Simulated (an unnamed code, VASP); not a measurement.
# Cross-check of Mo2N between VASP and the unnamed code

One calculation is typed for both programs; each brings its own data sets. How far apart do they land? The cell is taken from a series of runs on this material, whose earlier steps may have relaxed, scaled, displaced or heated it; both programs get it as it stands.

Main program and level: unnamed code; plane waves, with VASP 6.6.1 beside it; PBE.

## 1. Starting point

The cell holds 3 atoms: 1 N and 2 Mo. Its edges and angles: a = 2.801 Å, b = 2.738 Å, c = 28.600 Å, α = 90.0°, β = 90.0°, γ = 120.8°. Vacuum lies along c.

Coordinates:

```
N Mo
1.0
     2.80115    0.00000    0.00000
    -1.40057    2.35309    0.00000
     0.00000    0.00000   28.60000
N Mo
1 2
Direct
  0.00000 0.00000 0.34965
  0.33728 0.67456 0.39955
  0.66272 0.32544 0.29975
```

## 2. VASP: zone-centre phonons, PBE

Second derivatives magnify differences that forces hide, and they need a tight electronic threshold.

Lines of VASP's logs that name or quote its potential files are left out.

The input, INCAR:

```
SYSTEM = Mo2N
PREC = Accurate
ENCUT = 600
EDIFF = 1E-08
NELM = 120
ISMEAR = 1
SIGMA = 0.2
LREAL = .FALSE.
ALGO = Normal
GGA = PE
NBANDS = 22
LASPH = .TRUE.
LORBIT = 11
LWAVE = .FALSE.
LCHARG = .FALSE.
ISIF = 2
IBRION = 8
GGA_COMPAT = .FALSE.
NELMDL = -8
KPAR = 2
```

The input, POSCAR:

```
Mo2N
1.0
    2.8011454422      0.0000000000      0.0000000000
   -1.4005727211      2.3530872193      0.0000000000
    0.0000000000      0.0000000000     28.6000000000
N Mo
1 2
Direct
    0.0000000000      0.0000000000      0.3496503497
    0.3372819916      0.6745639832      0.3995461755
    0.6627180084      0.3254360168      0.2997545239
```

The input, KPOINTS:

```
Automatic mesh
0
Gamma
18 18 1
0 0 0
```

Potentials, in the order of the species: N and Mo_sv (PBE family, release 64).

Run with:

```console
$ mpirun -np 2 vasp_std
```

Numbers of over 12 decimals in the logs are rounded to 6 here.

Log:

```text
[banner, memory and clock lines left out]
running    2 mpi-ranks, on    1 nodes
 distrk:  each k-point on    1 cores,    2 groups
 distr:  one band on    1 cores,    1 groups

 POSCAR found type information on POSCAR N Mo
 POSCAR found :  2 types and       3 ions
 LDA part: xc-table for (Slater+PW92), standard interpolation
 POSCAR, INCAR and KPOINTS ok, starting setup
 FFT: planning ... GRIDC
 FFT: planning ... GRID_SOFT
 FFT: planning ... GRID
 WAVECAR not read
 entering main loop
       N       E                     dE             d eps       ncg     rms          rms(c)
DAV:   1     0.321513366601E+03    0.32151E+03   -0.19840E+04  5268   0.135E+03
DAV:   2    -0.118559504224E+02   -0.33337E+03   -0.32107E+03  5050   0.362E+02
DAV:   3    -0.310276386483E+02   -0.19172E+02   -0.18304E+02  5140   0.784E+01
DAV:   4    -0.316811548647E+02   -0.65352E+00   -0.63184E+00  4968   0.130E+01
DAV:   5    -0.317028977887E+02   -0.21743E-01   -0.21674E-01  5154   0.195E+00
DAV:   6    -0.317034926923E+02   -0.59490E-03   -0.59464E-03  5168   0.271E-01
DAV:   7    -0.317035029474E+02   -0.10255E-04   -0.10254E-04  5166   0.334E-02
DAV:   8    -0.317035032063E+02   -0.25895E-06   -0.25923E-06  5194   0.479E-03    0.294E+01
DAV:   9    -0.285357187815E+02    0.31678E+01   -0.21590E+01  4718   0.317E+01    0.845E+00
DAV:  10    -0.281828387176E+02    0.35288E+00   -0.39591E+00  4636   0.128E+01    0.678E+00
DAV:  11    -0.280070474032E+02    0.17579E+00   -0.90584E-01  4678   0.701E+00    0.553E-01
DAV:  12    -0.280051932065E+02    0.18542E-02   -0.40523E-02  4526   0.166E+00    0.253E-01
DAV:  13    -0.280042999246E+02    0.89328E-03   -0.31664E-03  5226   0.428E-01    0.821E-02
DAV:  14    -0.280040747569E+02    0.22517E-03   -0.53821E-04  4986   0.166E-01    0.487E-02
[...]
DAV:  22    -0.280042503341E+02   -0.13041E-04   -0.73030E-07  3534   0.208E-03    0.407E-04
DAV:  23    -0.280042559379E+02   -0.56038E-05   -0.21206E-07  3780   0.146E-03    0.378E-04
DAV:  24    -0.280042587735E+02   -0.28356E-05   -0.96621E-08  3464   0.778E-04    0.113E-04
DAV:  25    -0.280042598528E+02   -0.10793E-05   -0.39094E-08  3130   0.411E-04    0.557E-05
DAV:  26    -0.280042600141E+02   -0.16132E-06   -0.33379E-09  2844   0.174E-04    0.234E-05
DAV:  27    -0.280042600536E+02   -0.39467E-07   -0.33893E-10  2542   0.797E-05    0.556E-06
DAV:  28    -0.280042600664E+02   -0.12803E-07   -0.42805E-11  2560   0.469E-05    0.309E-06
DAV:  29    -0.280042600714E+02   -0.50677E-08    0.15736E-10  2320   0.296E-05
   1 F= -.28004260E+02 E0= -.28003693E+02  d E =-.170157E-02
 Linear response reoptimize wavefunctions to high precision
DAV:   1    -0.280042600723E+02   -0.81991E-09    0.23547E-10  2446   0.164E-05
DAV:   2    -0.280042600722E+02    0.10914E-10    0.25497E-10  2158   0.662E-06
 Linear response DOF=           6
 Linear response progress:
  Degree of freedom:   1/  6
       N       E                     dE             d eps       ncg     rms          rms(c)
RMM:   1    -0.238071746922E+00   -0.23807E+00    0.31671E-02  8477   0.230E+00
RMM:   2    -0.224050122205E+00    0.14022E-01   -0.18624E-02  6339   0.582E-01    0.249E-01
RMM:   3    -0.225246389148E+00   -0.11963E-02   -0.30193E-03  6885   0.200E-01    0.132E-01
RMM:   4    -0.226801467384E+00   -0.15551E-02   -0.69256E-04  6603   0.128E-01    0.266E-02
RMM:   5    -0.226843435647E+00   -0.41968E-04   -0.58868E-05  7526   0.332E-02    0.604E-03
RMM:   6    -0.226803751843E+00    0.39684E-04   -0.46699E-06  7260   0.783E-03    0.191E-03
RMM:   7    -0.226800557237E+00    0.31946E-05   -0.32122E-07  7087   0.258E-03    0.456E-04
RMM:   8    -0.226806562723E+00   -0.60055E-05   -0.63884E-08  7710   0.926E-04    0.157E-04
RMM:   9    -0.226806778779E+00   -0.21606E-06   -0.15102E-08  7443   0.238E-04    0.503E-05
RMM:  10    -0.226806374180E+00    0.40460E-06   -0.46761E-08  7606   0.845E-05    0.131E-05
RMM:  11    -0.226806316163E+00    0.58017E-07   -0.13269E-08  7298   0.293E-05    0.421E-06
RMM:  12    -0.226806319030E+00   -0.28671E-08   -0.18470E-08  7230   0.956E-06    0.169E-06
 first order change of Fermi-energy   0.53126E-02
 force on displaced ion       1 direction 1 :  -4.076   0.000   0.000
 Linear response progress:
  Degree of freedom:   2/  6
       N       E                     dE             d eps       ncg     rms          rms(c)
[...]
RMM:   3    -0.224721308937E+00   -0.12285E-02   -0.29651E-03  6862   0.193E-01    0.131E-01
RMM:   4    -0.226576697915E+00   -0.18554E-02   -0.79732E-04  6248   0.138E-01    0.106E-01
RMM:   5    -0.226312049716E+00    0.26465E-03   -0.20805E-04  6272   0.748E-02    0.272E-02
RMM:   6    -0.226326553788E+00   -0.14504E-04   -0.19024E-05  7093   0.256E-02    0.477E-03
RMM:   7    -0.226297375646E+00    0.29178E-04   -0.25141E-06  6726   0.615E-03    0.147E-03
RMM:   8    -0.226300340949E+00   -0.29653E-05   -0.32341E-07  7546   0.212E-03    0.516E-04
RMM:   9    -0.226302089952E+00   -0.17490E-05   -0.85545E-08  7646   0.621E-04    0.188E-04
RMM:  10    -0.226302954373E+00   -0.86442E-06   -0.13122E-07  7355   0.258E-04    0.516E-05
RMM:  11    -0.226303106358E+00   -0.15199E-06   -0.31511E-08  7703   0.938E-05    0.128E-05
RMM:  12    -0.226303052697E+00    0.53661E-07    0.17249E-09  7287   0.263E-05    0.613E-06
[...]
RMM:   5    -0.527614857407E+00    0.21004E-03   -0.35469E-04 16182   0.835E-02    0.376E-02
RMM:   6    -0.527590305527E+00    0.24552E-04   -0.12921E-04 14439   0.425E-02    0.808E-03
RMM:   7    -0.527711252217E+00   -0.12095E-03   -0.38428E-05 14626   0.215E-02    0.319E-03
RMM:   8    -0.527812394000E+00   -0.10114E-03   -0.26736E-05 13929   0.117E-02    0.102E-03
RMM:   9    -0.527808260325E+00    0.41337E-05   -0.24647E-05 15245   0.549E-03    0.258E-04
RMM:  10    -0.527809748867E+00   -0.14885E-05   -0.29349E-05 16629   0.297E-03    0.173E-04
RMM:  11    -0.527811233570E+00   -0.14847E-05   -0.24712E-05 15421   0.182E-03    0.988E-05
RMM:  12    -0.527812140459E+00   -0.90689E-06   -0.17683E-05 15235   0.121E-03    0.258E-05
RMM:  13    -0.527812174013E+00   -0.33554E-07   -0.12110E-05 16951   0.742E-04    0.400E-05
RMM:  14    -0.527812720812E+00   -0.54680E-06   -0.80783E-06 15284   0.497E-04    0.339E-05
RMM:  15    -0.527813438255E+00   -0.71744E-06   -0.51957E-06 15015   0.357E-04    0.157E-05
RMM:  16    -0.527813561388E+00   -0.12313E-06   -0.34309E-06 17348   0.226E-04    0.137E-05
RMM:  17    -0.527814125271E+00   -0.56388E-06   -0.23255E-06 14594   0.178E-04    0.897E-06
RMM:  18    -0.527813875400E+00    0.24987E-06   -0.14951E-06 13448   0.111E-04    0.672E-06
RMM:  19    -0.527813931732E+00   -0.56332E-07   -0.10647E-06 15619   0.700E-05    0.624E-06
RMM:  20    -0.527813976931E+00   -0.45199E-07   -0.71734E-07 15640   0.490E-05    0.600E-06
RMM:  21    -0.527813977860E+00   -0.92870E-09   -0.49531E-07 13303   0.326E-05    0.708E-06
 first order change of Fermi-energy  -0.32196E-02
 force on displaced ion       2 direction 1 :  -3.431   0.017   0.006
 Linear response progress:
  Degree of freedom:   5/  6
       N       E                     dE             d eps       ncg     rms          rms(c)
RMM:   1    -0.723694295414E+00   -0.72369E+00    0.37472E+00  4201   0.206E+01
RMM:   2    -0.525320207923E+00    0.19837E+00   -0.29687E-01  5851   0.378E+00    0.202E-01
RMM:   3    -0.523151046116E+00    0.21692E-02   -0.11548E-02  7799   0.623E-01    0.109E-01
RMM:   4    -0.521568550072E+00    0.15825E-02   -0.19005E-03  8488   0.238E-01    0.689E-02
RMM:   5    -0.521481470364E+00    0.87080E-04   -0.51081E-04  8050   0.101E-01    0.642E-02
RMM:   6    -0.521224771723E+00    0.25670E-03   -0.12856E-04  7759   0.543E-02    0.661E-03
RMM:   7    -0.521311696438E+00   -0.86925E-04   -0.37579E-05  8575   0.229E-02    0.317E-03
RMM:   8    -0.521352712182E+00   -0.41016E-04   -0.89282E-06  8147   0.841E-03    0.214E-03
RMM:   9    -0.521401214203E+00   -0.48502E-04   -0.93179E-06  7644   0.550E-03    0.592E-04
RMM:  10    -0.521400797077E+00    0.41713E-06   -0.68473E-06  8251   0.268E-03    0.181E-04
RMM:  11    -0.521403487247E+00   -0.26902E-05   -0.46485E-06  9021   0.151E-03    0.954E-05
RMM:  12    -0.521404611819E+00   -0.11246E-05   -0.27452E-06  8298   0.903E-04    0.413E-05
RMM:  13    -0.521404991502E+00   -0.37968E-06   -0.19520E-06  8752   0.570E-04    0.217E-05
RMM:  14    -0.521405238276E+00   -0.24677E-06   -0.85283E-07  8981   0.364E-04    0.208E-05
RMM:  15    -0.521405580241E+00   -0.34197E-06   -0.67003E-07  8094   0.252E-04    0.128E-05
RMM:  16    -0.521405942462E+00   -0.36222E-06   -0.27884E-07  7922   0.181E-04    0.365E-06
RMM:  17    -0.521405879429E+00    0.63034E-07   -0.20759E-07  8503   0.112E-04    0.504E-06
RMM:  18    -0.521406045199E+00   -0.16577E-06   -0.15015E-07  7839   0.852E-05    0.190E-06
RMM:  19    -0.521405982755E+00    0.62444E-07   -0.62654E-08  7669   0.533E-05    0.385E-06
RMM:  20    -0.521406012310E+00   -0.29555E-07   -0.45667E-08  8476   0.366E-05    0.322E-06
RMM:  21    -0.521406118821E+00   -0.10651E-06   -0.91688E-09  8766   0.322E-05    0.213E-06
RMM:  22    -0.521406099789E+00    0.19032E-07   -0.16180E-08  7833   0.183E-05    0.515E-07
RMM:  23    -0.521406101015E+00   -0.12264E-08   -0.44160E-09  6296   0.126E-05    0.232E-07
 first order change of Fermi-energy  -0.52507E-01
 force on displaced ion       2 direction 2 :  -0.000  -3.796  -0.360
 Linear response progress:
  Degree of freedom:   6/  6
       N       E                     dE             d eps       ncg     rms          rms(c)
RMM:   1    -0.104080367131E+01   -0.10408E+01    0.35379E+00  4286   0.205E+01
RMM:   2    -0.835644584522E+00    0.20516E+00   -0.32486E-01  5947   0.370E+00    0.556E-01
RMM:   3    -0.836665330729E+00   -0.10207E-02   -0.89970E-03  7518   0.533E-01    0.352E-01
RMM:   4    -0.848652414202E+00   -0.11987E-01   -0.11091E-02  7465   0.459E-01    0.633E-01
RMM:   5    -0.835848142403E+00    0.12804E-01   -0.41771E-03  6508   0.321E-01    0.269E-02
RMM:   6    -0.835825029083E+00    0.23113E-04   -0.38559E-04  7891   0.809E-02    0.101E-02
RMM:   7    -0.835841844446E+00   -0.16815E-04   -0.67405E-05  7972   0.263E-02    0.626E-03
RMM:   8    -0.835858014348E+00   -0.16170E-04   -0.16648E-05  8017   0.120E-02    0.282E-03
RMM:   9    -0.835862803673E+00   -0.47893E-05   -0.27926E-06  8804   0.623E-03    0.108E-03
RMM:  10    -0.835860270906E+00    0.25328E-05   -0.39850E-06  7877   0.290E-03    0.265E-04
RMM:  11    -0.835858737126E+00    0.15338E-05   -0.14371E-06  8084   0.162E-03    0.129E-04
RMM:  12    -0.835859071751E+00   -0.33462E-06   -0.13188E-06  7704   0.105E-03    0.962E-05
RMM:  13    -0.835859550588E+00   -0.47884E-06   -0.64828E-07  8555   0.703E-04    0.460E-05
RMM:  14    -0.835859746110E+00   -0.19552E-06   -0.50857E-07  7844   0.440E-04    0.266E-05
RMM:  15    -0.835860174177E+00   -0.42807E-06   -0.17492E-07  8015   0.319E-04    0.117E-05
RMM:  16    -0.835860275348E+00   -0.10117E-06   -0.19256E-07  8674   0.195E-04    0.767E-06
RMM:  17    -0.835860414539E+00   -0.13919E-06   -0.74684E-08  8066   0.147E-04    0.682E-06
RMM:  18    -0.835860497987E+00   -0.83448E-07   -0.11544E-07  7970   0.105E-04    0.436E-06
RMM:  19    -0.835860567061E+00   -0.69075E-07   -0.49679E-08  7736   0.869E-05    0.254E-06
RMM:  20    -0.835860618111E+00   -0.51050E-07   -0.51475E-08  8161   0.507E-05    0.138E-06
RMM:  21    -0.835860631877E+00   -0.13766E-07   -0.19450E-08  7785   0.307E-05    0.153E-06
RMM:  22    -0.835860645896E+00   -0.14020E-07   -0.32150E-08  7950   0.209E-05    0.157E-06
RMM:  23    -0.835860656530E+00   -0.10634E-07   -0.10912E-08  7684   0.145E-05    0.151E-06
 first order change of Fermi-energy  -0.28838E+00
 force on displaced ion       2 direction 3 :   0.000  -0.327 -10.734
 Linear response finished
```

OUTCAR, selected parts (step 2):

```text
ion  position               nearest neighbor table
   1  0.000  0.000  0.350-   2 2.13   3 2.13   2 2.14   3 2.14   3 2.14   2 2.14
   2  0.337  0.675  0.400-   1 2.13   1 2.14   1 2.14   3 3.24   3 3.28   3 3.28
   3  0.663  0.325  0.300-   1 2.13   1 2.14   1 2.14   2 3.24   2 3.28   2 3.28

  LATTYP: Found a base centered orthorhombic cell.
 ALAT       =     2.8011454422
 B/A-ratio  =     1.6800892834
 C/A-ratio  =    10.2101088966

 Subroutine GETGRP returns: Found  4 space group operations
 (whereof  2 operations were pure point group operations)

The static configuration has the point symmetry C_1h.
 The point group associated with its full space group is C_2h.

 Found     91 irreducible k-points:

   k-points           NKPTS =     91   k-points in BZ     NKDIM =     91   number of bands    NBANDS=     22

   dimension x,y,z NGX =    24 NGY =   24 NGZ =  240
   dimension x,y,z NGXF=    48 NGYF=   48 NGZF=  480

   ENCUT  =  600.0 eV  44.10 Ry    6.64 a.u.   5.59  5.47 57.12*2*pi/ulx,y,z

   NELECT =      33.0000    total number of electrons

 k-points in reciprocal lattice and weights: Automatic mesh
   0.00000000  0.00000000  0.00000000       0.003
   0.05555556  0.00000000  0.00000000       0.012
   0.11111111  0.00000000  0.00000000       0.012
   0.16666667  0.00000000  0.00000000       0.012
   0.22222222 -0.00000000  0.00000000       0.012
   0.27777778 -0.00000000  0.00000000       0.012
   0.33333333  0.00000000  0.00000000       0.012
   0.38888889  0.00000000  0.00000000       0.012
   0.44444444 -0.00000000  0.00000000       0.012
[...]
0.11111111  0.44444444  0.00000000       0.006
   0.00000000  0.50000000  0.00000000       0.003

 average (electrostatic) potential at core
       1 -72.0263       2 -83.7391       3 -83.7391

  Total        0.6487109      2.4077766      0.0634198      0.0000000      0.0002642      0.0000000
  in kB        5.5134321     20.4638360      0.5390085      0.0000000      0.0022455      0.0000000
  external PRESSURE =       8.8387589 kB  Pullay stress =       0.0000000 kB

  energy-cutoff  :      600.00
  volume of cell :      188.51
      direct lattice vectors                 reciprocal lattice vectors
     2.801145442  0.000000000  0.000000000     0.356996815  0.212486811  0.000000000
    -1.400572721  2.353087219  0.000000000     0.000000000  0.424973623  0.000000000
     0.000000000  0.000000000 28.600000000     0.000000000  0.000000000  0.034965035

 POSITION                                       TOTAL-FORCE (eV/Angst)
 -----------------------------------------------------------------------------------
      0.00000      0.00000     10.00000         0.000000      0.000000      0.000000
      0.00000      1.58731     11.42702        -0.000000      0.000093      0.044253
      1.40057      0.76578      8.57298         0.000000     -0.000093     -0.044253
 -----------------------------------------------------------------------------------
    total drift:                               -0.000000      0.000001     -0.000062

 Eigenvectors and eigenvalues of the dynamical matrix
 ----------------------------------------------------

   1 f  =   17.141229 THz   107.701519 2PiTHz  571.769859 cm-1    70.890396 meV
             X         Y         Z           dx          dy          dz
      0.000000  0.000000 10.000000     0.000000    0.012255    0.965306
      0.000000  1.587308 11.427021     0.000000   -0.002464   -0.184421
      1.400573  0.765779  8.572979    -0.000000   -0.002464   -0.184421

   2 f  =    9.357395 THz    58.794247 2PiTHz  312.129102 cm-1    38.699059 meV
             X         Y         Z           dx          dy          dz
      0.000000  0.000000 10.000000    -0.000000    0.965623   -0.011985
      0.000000  1.587308 11.427021    -0.000000   -0.183587    0.003170
      1.400573  0.765779  8.572979     0.000000   -0.183587    0.003170

   3 f  =    8.736691 THz    54.894251 2PiTHz  291.424655 cm-1    36.132036 meV
             X         Y         Z           dx          dy          dz
      0.000000  0.000000 10.000000    -0.965455   -0.000000   -0.000000
      0.000000  1.587308 11.427021     0.184250    0.000000    0.000000
      1.400573  0.765779  8.572979     0.184250   -0.000000   -0.000000

   4 f  =    5.900741 THz    37.075451 2PiTHz  196.827543 cm-1    24.403494 meV
             X         Y         Z           dx          dy          dz
      0.000000  0.000000 10.000000     0.000000    0.000000   -0.000000
      0.000000  1.587308 11.427021    -0.000000    0.052320    0.705168
      1.400573  0.765779  8.572979     0.000000   -0.052320   -0.705168

   5 f  =    3.649274 THz    22.929064 2PiTHz  121.726675 cm-1    15.092177 meV
             X         Y         Z           dx          dy          dz
      0.000000  0.000000 10.000000    -0.000000   -0.000000    0.000000
      0.000000  1.587308 11.427021     0.000000   -0.705168    0.052320
      1.400573  0.765779  8.572979    -0.000000    0.705168   -0.052320

   6 f  =    3.507155 THz    22.036107 2PiTHz  116.986113 cm-1    14.504423 meV
             X         Y         Z           dx          dy          dz
      0.000000  0.000000 10.000000    -0.000000   -0.000000   -0.000000
      0.000000  1.587308 11.427021     0.707107    0.000000   -0.000000
      1.400573  0.765779  8.572979    -0.707107   -0.000000   -0.000000

   7 f/i=    0.001394 THz     0.008761 2PiTHz    0.046513 cm-1     0.005767 meV
             X         Y         Z           dx          dy          dz
      0.000000  0.000000 10.000000    -0.000000   -0.184513    0.184231
      0.000000  1.587308 11.427021    -0.000000   -0.482929    0.482479
      1.400573  0.765779  8.572979    -0.000000   -0.482929    0.482479

   8 f/i=    0.001894 THz     0.011899 2PiTHz    0.063173 cm-1     0.007832 meV
             X         Y         Z           dx          dy          dz
      0.000000  0.000000 10.000000     0.260569   -0.000000    0.000000
      0.000000  1.587308 11.427021     0.682680   -0.000000    0.000000
      1.400573  0.765779  8.572979     0.682680   -0.000000    0.000000

   9 f/i=    0.015904 THz     0.099929 2PiTHz    0.530506 cm-1     0.065774 meV
             X         Y         Z           dx          dy          dz
      0.000000  0.000000 10.000000    -0.000000    0.182693    0.184660
      0.000000  1.587308 11.427021    -0.000000    0.482772    0.482900
      1.400573  0.765779  8.572979    -0.000000    0.482772    0.482900

 ELASTIC MODULI CONTR FROM IONIC RELAXATION (kBar)
 Direction    XX          YY          ZZ          XY          YZ          ZX
 --------------------------------------------------------------------------------
 XX        -444.8516   -267.0727   -421.2966      0.0000     53.0614     -0.0000
 YY        -267.0727   -289.4644   -349.4730      0.0000    -64.2816     -0.0000
 ZZ        -421.2966   -349.4730   -471.1703      0.0000    -21.6275     -0.0000
 XY           0.0000      0.0000      0.0000    -28.0704     -0.0000     58.4513
 YZ          53.0614    -64.2816    -21.6275     -0.0000    -77.9076      0.0000
 ZX          -0.0000     -0.0000     -0.0000     58.4513      0.0000   -121.7135
 --------------------------------------------------------------------------------
```

This run has no spin polarisation, so a moment on Mo, if there is one, isn't seen. Its electron count is odd, so without a moment it is a metal by construction.

(Continued in part 2 of 2.)

[Lines on the potential files, build, host, timing and source positions are cut from VASP's logs without a mark.]

[Logs are printed without paths, hosts, clocks, repeated set-up lines and the standing remarks that a program may print on its own settings, such as how far it seeks lower states.]

[Hosts, paths, dates, database ids (printed as entryN), source tags and the programs' standing remarks are cut or masked in the printed files.]

[VASP runs that did not converge can be left out without a line of their own.]
